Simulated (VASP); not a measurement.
# Mg2SO (P3m1) in VASP: settings compared

One crystal, Mg2SO, is run at these levels: r2SCAN, HSE06; tasks: single point.

All numbers are computed with VASP 6.6.1; they aren't measurements. Logs are shortened: lines on timing, memory, paths and dates and some standing lists are left out, and cuts for length are marked.

## (1) The cell of the first run

Symmetry: P3m1, No. 156, trigonal system. Conventional cell: a = 3.627 Å, b = 3.627 Å, c = 6.075 Å, α = 90.00°, β = 90.00°, γ = 120.00°. O (site symmetry 3m) has 4 Mg at 1.98 to 2.16 Å as nearest neighbours. S (site symmetry 3m) is surrounded by 4 Mg at 2.35 to 2.48 Å. Mg (site symmetry 3m) is surrounded by 1 O at 1.98 Å. Mg (site symmetry 3m) has 3 O at 2.16 Å and 1 S at 2.48 Å as nearest neighbours.

The cell was built by a generator and needn't be a form met in nature.

## (2) Single point, r2SCAN (uniaxial_z strain +2.6%)

The input, POSCAR:

```
Mg2SO
1.0
    3.6271708436      0.0000000000      0.0000000000
   -1.8135854218      3.1412220944      0.0000000000
    0.0000000000      0.0000000000      6.0745990000
O S Mg
1 1 2
Direct
    0.6666666667      0.3333333333     -0.0031920094
    0.3333333333      0.6666666667      0.4951880704
    0.6666666667      0.3333333333      0.6716288269
    0.3333333333      0.6666666667      0.0863751122
```

The input, INCAR.step1:

```
ALGO     = Normal         # electronic algorithm
EDIFF    = 1E-4           # SCF threshold, eV
ENCUT    = 520            # plane-wave cutoff, eV
GGA      = PE             # functional
ISMEAR   = 0              # smearing method
LASPH    = T              # aspherical terms in the spheres
LCHARG   = F              # write CHGCAR
LREAL    = F              # projectors in reciprocal space
LWAVE    = T              # write WAVECAR
NBANDS   = 16             # bands
NELM     = 60             # most SCF steps
PREC     = Accurate       # precision mode
SIGMA    = 0.01           # smearing width, eV
```

The input, INCAR.step2:

```
ALGO     = Normal         # electronic algorithm
EDIFF    = 1E-6           # SCF threshold, eV
ENCUT    = 520            # plane-wave cutoff, eV
ISIF     = 2              # what is computed and relaxed
ISMEAR   = 0              # smearing method
ISTART   = 1            
LASPH    = T              # aspherical terms in the spheres
LCHARG   = T              # write CHGCAR
LELF     = T              # ELF
LMIXTAU  = T            
LREAL    = F              # projectors in reciprocal space
LVHAR    = T            
LWAVE    = F              # write WAVECAR
METAGGA  = R2SCAN         # meta-GGA
NBANDS   = 16             # bands
NELM     = 60             # most SCF steps
PREC     = Accurate       # precision mode
SIGMA    = 0.01           # smearing width, eV
```

The input, KPOINTS:

```
k-points
0
Gamma
  12 12 4
```

Potentials or basis: VASP PAW PBE potentials, release 64 (O, S, Mg).

Launch:

```sh
cat potpaw_PBE.64/O/POTCAR potpaw_PBE.64/S/POTCAR potpaw_PBE.64/Mg/POTCAR > POTCAR
cp INCAR.step1 INCAR
mpirun -np 1 vasp_std > vasp.out
cp INCAR.step2 INCAR
mpirun -np 1 vasp_std > vasp.out
```

OUTCAR:

```text
EDIFF = 1E-6
   ENCUT = 520
   ISIF = 2
   ISMEAR = 0
   ISTART = 1
   LASPH = T
   LREAL = F
   METAGGA = R2SCAN
   NELM = 60
   PREC = Accurate

 ion  position               nearest neighbor table
   1  0.667  0.333  0.997-   3 1.98   4 2.16   4 2.16   4 2.16
   2  0.333  0.667  0.495-   3 2.35   3 2.35   3 2.35   4 2.48
   3  0.667  0.333  0.672-   1 1.98   2 2.35   2 2.35   2 2.35   4 3.28   4 3.28   4 3.28
   4  0.333  0.667  0.086-   1 2.16   1 2.16   1 2.16   2 2.48   3 3.28   3 3.28   3 3.28

  LATTYP: Found a hexagonal cell.
 ALAT       =     3.6271708436
 C/A-ratio  =     1.6747485194

  Lattice vectors:

 A1 = (   3.6271708436,   0.0000000000,   0.0000000000)
 A2 = (  -1.8135854218,   3.1412220944,   0.0000000000)
 A3 = (   0.0000000000,   0.0000000000,   6.0745990000)

Analysis of symmetry for initial positions (statically):
=====================================================================
 Subroutine PRICEL returns:
 Original cell was already a primitive cell.

 Routine SETGRP: Setting up the symmetry group for a
 hexagonal supercell.

 Subroutine GETGRP returns: Found  6 space group operations
 (whereof  6 operations were pure point group operations)
 out of a pool of 24 trial point group operations.

The static configuration has the point symmetry C_3v.

Analysis of symmetry for dynamics (positions and initial velocities):
=====================================================================
 Subroutine PRICEL returns:
 Original cell was already a primitive cell.

 Routine SETGRP: Setting up the symmetry group for a
 hexagonal supercell.

 Subroutine GETGRP returns: Found  6 space group operations
 (whereof  6 operations were pure point group operations)
 out of a pool of 24 trial point group operations.

The dynamic configuration has the point symmetry C_3v.

 Subroutine INISYM returns: Found  6 space group operations
 (whereof  6 operations are pure point group operations),
 and found     1 'primitive' translations

----------------------------------------------------------------------------------------

                                     Primitive cell

  volume of cell :      69.2125

  direct lattice vectors                    reciprocal lattice vectors
     3.627170844  0.000000000  0.000000000     0.275696967  0.159173718  0.000000000
    -1.813585422  3.141222094  0.000000000     0.000000000  0.318347436  0.000000000
     0.000000000  0.000000000  6.074599000     0.000000000  0.000000000  0.164619920

  length of vectors
     3.627170844  3.627170844  6.074599000     0.318347436  0.318347436  0.164619920

  position of ions in fractional coordinates (direct lattice)
     0.666666667  0.333333333  0.996807991
     0.333333333  0.666666667  0.495188070
     0.666666667  0.333333333  0.671628827
     0.333333333  0.666666667  0.086375112

  ion indices of the primitive-cell ions
   primitive index   ion index
                 1           1
                 2           2
                 3           3
                 4           4

----------------------------------------------------------------------------------------

 KPOINTS: k-points

Automatic generation of k-mesh.
 Grid dimensions read from file:
 generate k-points for:   12   12    4

 Generating k-lattice:

  Cartesian coordinates                     Fractional coordinates (reciprocal lattice)
     0.022974747  0.013264477  0.000000000     0.083333333  0.000000000  0.000000000
     0.000000000  0.026528953  0.000000000     0.000000000  0.083333333  0.000000000
     0.000000000  0.000000000  0.041154980     0.000000000  0.000000000  0.250000000

  Length of vectors
     0.026528953  0.026528953  0.041154980

  Shift w.r.t. Gamma in fractional coordinates (k-lattice)
     0.000000000  0.000000000  0.000000000

 Subroutine IBZKPT returns following result:
 ===========================================

 Found     69 irreducible k-points:

 Following reciprocal coordinates:
            Coordinates               Weight
  0.000000  0.000000  0.000000      1.000000
  0.083333  0.000000  0.000000      6.000000
  0.166667  0.000000  0.000000      6.000000
  0.250000  0.000000  0.000000      6.000000
  0.333333 -0.000000  0.000000      6.000000
  0.416667  0.000000  0.000000      6.000000
[... 16 lines left out ...]
  0.166667  0.000000  0.250000      6.000000
  0.000000  0.166667  0.250000      6.000000
 [... further k-points ...]
   k-points           NKPTS =     69   k-points in BZ     NKDIM =     69   number of bands    NBANDS=     16
   number of dos      NEDOS =    301   number of ions     NIONS =      4
   total plane-waves  NPLWV =  37632
   dimension x,y,z NGX =    28 NGY =   28 NGZ =   48
   dimension x,y,z NGXF=    56 NGYF=   56 NGZF=   96
   ions per type =               1   1   2
   NGX,Y,Z   is equivalent  to a cutoff of  12.83, 12.83, 13.14 a.u.
   NGXF,Y,Z  is equivalent  to a cutoff of  25.67, 25.67, 26.27 a.u.
 SYSTEM =  unknown system
[... 37 lines left out ...]
   IVDW    =     0    specifies the selected vdW correction
   LEPSILON=     F    determine dielectric tensor
   LRPA    =     F    only Hartree local field effects (RPA)
 non-spin polarized calculation
 Gauss-broadening in eV      SIGMA  =   0.01
  energy-cutoff  :      520.00
  volume of cell :       69.21
 maximum number of plane-waves:      1883
 NGX is ok and might be reduce to    28
   NGX = 13   NGY = 13   NGZ = 23

 number of electron      16.0000003 magnetization

 Free energy of the ion-electron system (eV)
  ---------------------------------------------------
  ext. energy  EPLUGINS =         0.00000000
  ---------------------------------------------------
  free energy    TOTEN  =       -30.51169181 eV

  energy without entropy =      -30.51169181  energy(sigma->0) =      -30.51169181

 E-fermi :   1.9354     XC(G=0):  -9.2867

 val. band max:        1.8839720402   @ k =   0.0000   0.0000   0.0000
 cond. band min:       3.7320946445   @ k =   0.0000   0.0000   0.0000
 fundamental gap:      1.8481226043
 Fermi energy:         1.9353678670

 k-point     1 :       0.0000    0.0000    0.0000
  band No.  band energies     occupation
      1     -16.1813      2.00000
      2     -10.5035      2.00000
      3      -2.5137      2.00000
      4      -0.4132      2.00000
      5      -0.4132      2.00000
      6       0.3831      2.00000
[... 8 lines left out ...]
     15      13.1056      0.00000
     16      13.1056      0.00000

 k-point     2 :       0.0833    0.0000    0.0000
  band No.  band energies     occupation
      1     -16.1683      2.00000
      2     -10.4555      2.00000
      3      -2.4491      2.00000
      4      -0.5695      2.00000
      5      -0.4353      2.00000
      6       0.3744      2.00000
[... 8 lines left out ...]
     15      12.6622      0.00000
     16      12.8947      0.00000

 k-point     3 :       0.1667    0.0000    0.0000
  band No.  band energies     occupation
      1     -16.1330      2.00000
      2     -10.3191      2.00000
      3      -2.2618      2.00000
      4      -0.9441      2.00000
      5      -0.4950      2.00000
      6       0.3411      2.00000
[... 8 lines left out ...]
     15      12.3868      0.00000
     16      12.5302      0.00000

 k-point     4 :       0.2500    0.0000    0.0000
  band No.  band energies     occupation
      1     -16.0840      2.00000
      2     -10.1192      2.00000
      3      -1.9741      2.00000
      4      -1.3795      2.00000
      5      -0.5750      2.00000
      6      -0.1258      2.00000
[... 8 lines left out ...]
     15      12.4673      0.00000
     16      13.2061      0.00000
[... 324 lines left out ...]
 k-point    22 :       0.0000    0.0833    0.2500
  band No.  band energies     occupation
      1     -16.1659      2.00000
      2     -10.4710      2.00000
      3      -2.1681      2.00000
      4      -0.6346      2.00000
      5      -0.4319      2.00000
      6      -0.1592      2.00000
[... 8 lines left out ...]
     15      12.5889      0.00000
     16      13.2490      0.00000

 k-point    23 :       0.1667    0.0000    0.2500
  band No.  band energies     occupation
      1     -16.1309      2.00000
      2     -10.3315      2.00000
      3      -2.0549      2.00000
      4      -0.9768      2.00000
      5      -0.4889      2.00000
      6      -0.0917      2.00000
[... 8 lines left out ...]
     15      12.2305      0.00000
     16      12.8734      0.00000

 k-point    24 :       0.0000    0.1667    0.2500
  band No.  band energies     occupation
      1     -16.1309      2.00000
      2     -10.3315      2.00000
      3      -2.0488      2.00000
      4      -0.9843      2.00000
      5      -0.4892      2.00000
      6      -0.1035      2.00000
[... 8 lines left out ...]
     15      12.6337      0.00000
     16      12.8166      0.00000

 [... further k-points ...]

------------------------ aborting loop because EDIFF is reached ----------------------------------------

  FORCE on cell =-STRESS in cart. coord.  units (eV):
  Direction    XX          YY          ZZ          XY          YZ          ZX
  --------------------------------------------------------------------------------------
  -------------------------------------------------------------------------------------
  Total       -0.7112209     -0.7112209     -1.7053357      0.0000000      0.0000000      0.0000000
  in kB      -16.4638272    -16.4638272    -39.4762784      0.0000000      0.0000000      0.0000000
  external PRESSURE =     -24.1346442 kB  Pullay stress =       0.0000000 kB

 VOLUME and BASIS-vectors are now :
 -----------------------------------------------------------------------------
  energy-cutoff  :      520.00
  volume of cell :       69.21
      direct lattice vectors                 reciprocal lattice vectors
     3.627170844  0.000000000  0.000000000     0.275696967  0.159173718  0.000000000
    -1.813585422  3.141222094  0.000000000     0.000000000  0.318347436  0.000000000
     0.000000000  0.000000000  6.074599000     0.000000000  0.000000000  0.164619920

 POSITION                                       TOTAL-FORCE (eV/Angst)
 -----------------------------------------------------------------------------------
      1.81359      1.04707      6.05521         0.000000     -0.000000      0.001202
     -0.00000      2.09415      3.00807         0.000000     -0.000000      0.002243
      1.81359      1.04707      4.07988        -0.000000     -0.000000     -0.005359
     -0.00000      2.09415      0.52469         0.000000      0.000000      0.001914
 -----------------------------------------------------------------------------------
    total drift:                                0.000003     -0.000001     -0.011730

  FREE ENERGIE OF THE ION-ELECTRON SYSTEM (eV)
  ---------------------------------------------------
  free  energy   TOTEN  =       -30.5116918067 eV

  energy  without entropy=      -30.5116918067  energy(sigma->0) =      -30.51169181
```

It took 3 min on 1 thread of Intel Xeon Platinum 8488C (Sapphire Rapids), shared host; peak memory 0.24 GiB.

What came out:

| Property | Result |
| --- | --- |
| Free energy | -30.5117 eV |
| Pressure | -2.4 GPa |
| Largest force | 0.005 eV/Å |
| Band gap on the k mesh | 1.85 eV, direct |

Forces on the atoms (eV/Å):
```
O    0.000  0.000  0.001
S    0.000  0.000  0.002
Mg   0.000  0.000 -0.005
Mg   0.000  0.000  0.002
```

Caveat: the PAW data sets were made with another functional, which shifts forces and pressure a little. A k mesh can miss the band edges.

## (3) Single point, r2SCAN (hydrostatic strain +4.7%)

The input, POSCAR:

```
Mg2SO
1.0
    3.7987360245      0.0000000000      0.0000000000
   -1.8993680123      3.2898018995      0.0000000000
    0.0000000000      0.0000000000      6.2031274695
O S Mg
1 1 2
Direct
    0.6666666667      0.3333333333     -0.0067379001
    0.3333333333      0.6666666667      0.5027093203
    0.6666666667      0.3333333333      0.6692439478
    0.3333333333      0.6666666667      0.0847846321
```

The input, INCAR.step1:

```
SYSTEM = Mg2SO
  PREC = Accurate
  ENCUT = 520
  ISMEAR = 0
  SIGMA = 0.01
  LREAL = .FALSE.
  LASPH = .TRUE.
  NELM = 60
  NBANDS = 16
  GGA = PE
  ALGO = Normal
  EDIFF = 1E-4
  LWAVE = .TRUE.
  LCHARG = .FALSE.
```

The input, INCAR.step2:

```
SYSTEM = Mg2SO
  PREC = Accurate
  ENCUT = 520
  EDIFF = 1E-7
  ISMEAR = 0
  SIGMA = 0.01
  LREAL = .FALSE.
  LASPH = .TRUE.
  NELM = 60
  ALGO = Normal
  ISIF = 2
  LWAVE = .FALSE.
  LCHARG = .FALSE.
  METAGGA = R2SCAN
  LMIXTAU = .TRUE.
  NBANDS = 16
  ISTART = 1
```

The input, KPOINTS:

```
Automatic mesh
0
G
  12 12 4
  0 0 0
```

Potentials or basis: VASP PAW PBE potentials, release 64 (O, S, Mg).

Launch:

```sh
cat potpaw_PBE.64/O/POTCAR potpaw_PBE.64/S/POTCAR potpaw_PBE.64/Mg/POTCAR > POTCAR
cp INCAR.step1 INCAR
mpirun -np 1 vasp_std > vasp.out
cp INCAR.step2 INCAR
mpirun -np 1 vasp_std > vasp.out
```

Wall time 3.8 min (1 thread of Intel Xeon Platinum 8488C (Sapphire Rapids), shared host); peak memory 0.25 GiB.

It converged, with:

- Free energy: -30.2277 eV
- Pressure: -8.5 GPa
- Largest force: 0.008 eV/Å
- Band gap on the k mesh: 1.87 eV, direct

Forces in eV/Å, atoms in the order of the input:
```
O    0.000  0.000 -0.006
S    0.000  0.000  0.000
Mg   0.000  0.000  0.008
Mg   0.000  0.000 -0.002
```

Stress tensor (GPa, compression positive):
```
-8.16  0.00  0.00
 0.00 -8.16  0.00
 0.00  0.00 -9.26
```

Levels at points of the mesh, in eV from the valence-band top:
```
           k point  band 4  band 5  band 6  band 7  band 8  band 9  band 10  band 11  band 12  band 13
(0.00, 0.00, 0.00)   -1.74   -1.74   -1.03    0.00    0.00    1.87     6.28     8.37     9.15     9.15
(0.50, 0.00, 0.00)   -2.83   -2.36   -2.04   -1.53   -0.61    5.35     5.42     5.95     7.23     9.22
(0.00, 0.00, 0.50)   -2.44   -1.73   -1.73   -0.01   -0.01    3.68     5.38     6.95     9.17     9.17
(0.50, 0.00, 0.50)   -3.31   -1.99   -1.73   -1.32   -0.69    4.44     5.60     6.96     7.75     9.11
```

Caveat: the PAW data sets were made with another functional, which shifts forces and pressure a little.

## (4) Single point, HSE06 (uniaxial_z strain +2.6%)

The input, POSCAR:

```
Mg2SO
1.0
    3.6271708436      0.0000000000      0.0000000000
   -1.8135854218      3.1412220944      0.0000000000
    0.0000000000      0.0000000000      6.0745990000
O S Mg
1 1 2
Direct
    0.6666666667      0.3333333333     -0.0031920094
    0.3333333333      0.6666666667      0.4951880704
    0.6666666667      0.3333333333      0.6716288269
    0.3333333333      0.6666666667      0.0863751122
```

The input, INCAR.step1:

```
PREC = Accurate
ENCUT = 520
EDIFF = 1E-5
ISMEAR = 0
SIGMA = 0.01
LREAL = False
LASPH = True
NELM = 80
ALGO = Normal
ISIF = 2
LWAVE = True
NBANDS = 16
GGA = PE
```

The input, INCAR.step2:

```
PREC = Accurate
ENCUT = 520
EDIFF = 1E-7
ISMEAR = 0
SIGMA = 0.01
LREAL = False
LASPH = True
NELM = 80
ALGO = Normal
ISIF = 2
LWAVE = False
LCHARG = True
GGA = PE
LHFCALC = True
HFSCREEN = 0.2079
PRECFOCK = Normal
LELF = True
LVHAR = True
NBANDS = 16
ISTART = 1
```

The input, KPOINTS:

```
regular mesh
0
Gamma
  6 6 4
```

Launch:

```sh
cat potpaw_PBE.64/O/POTCAR potpaw_PBE.64/S/POTCAR potpaw_PBE.64/Mg/POTCAR > POTCAR
cp INCAR.step1 INCAR
mpirun -np 1 vasp_std > vasp.out
cp INCAR.step2 INCAR
mpirun -np 1 vasp_std > vasp.out
```

It took 50 min on 1 thread of Intel Xeon Platinum 8488C (Sapphire Rapids), shared host; peak memory 0.33 GiB.

Results (log left out):

* Free energy: -23.0095 eV
* Pressure: -2.3 GPa
* Largest force: 0.016 eV/Å
* Band gap on the k mesh: 2.35 eV, direct

Forces on the atoms (eV/Å):
```
O    0.000  0.000 -0.009
S    0.000  0.000  0.000
Mg   0.000  0.000  0.016
Mg   0.000  0.000 -0.006
```

Stress tensor (GPa, compression positive):
```
-1.58  0.00  0.00
 0.00 -1.58  0.00
 0.00  0.00 -3.71
```

Levels at points of the mesh, in eV from the valence-band top:
| k point | band 5 | band 6 | band 7 | band 8 | band 9 | band 10 | band 11 | band 12 |
| --- | --- | --- | --- | --- | --- | --- | --- | --- |
| (0.00, 0.00, 0.00) | -2.59 | -1.65 | 0.00 | 0.00 | 2.35 | 7.17 | 9.29 | 10.02 |
| (0.50, 0.00, 0.00) | -3.33 | -2.93 | -2.07 | -0.81 | 5.60 | 6.06 | 6.65 | 7.97 |
| (0.00, 0.00, 0.50) | -2.58 | -2.58 | -0.01 | -0.01 | 4.33 | 6.20 | 7.64 | 10.04 |
| (0.50, 0.00, 0.50) | -2.90 | -2.60 | -1.81 | -0.88 | 4.80 | 6.04 | 7.41 | 9.06 |

Caveat: the PAW data sets were made with another functional, which shifts forces and pressure a little.

## (5) The runs side by side

| level | cell | k mesh | exchange at q = 0 | grid for exact exchange (PRECFOCK) | screening parameter | gap on the mesh (eV) | pressure (GPa) | largest force (eV/Å) |
| --- | --- | --- | --- | --- | --- | --- | --- | --- |
| r2SCAN | uniaxial_z strain +2.6% | 12 × 12 × 4 | - | - | - | 1.85 | -2.4 | 0.01 |
| r2SCAN | hydrostatic strain +4.7% | 12 × 12 × 4 | - | - | - | 1.87 | -8.5 | 0.01 |
| HSE06 | uniaxial_z strain +2.6% | 6 × 6 × 4 | truncated | Normal | 0.2079 1/A | 2.35 | -2.3 | 0.02 |

Alike in all rows: task single point; potentials or basis VASP PAW PBE potentials, release 64 (O, S, Mg); no spin polarisation; cutoff (eV) 520; smearing gaussian 0.01 eV.

Caveats: the PAW data sets were made with another functional, which shifts forces and pressure a little.

Absolute energies hang on the potentials; compare differences alone.
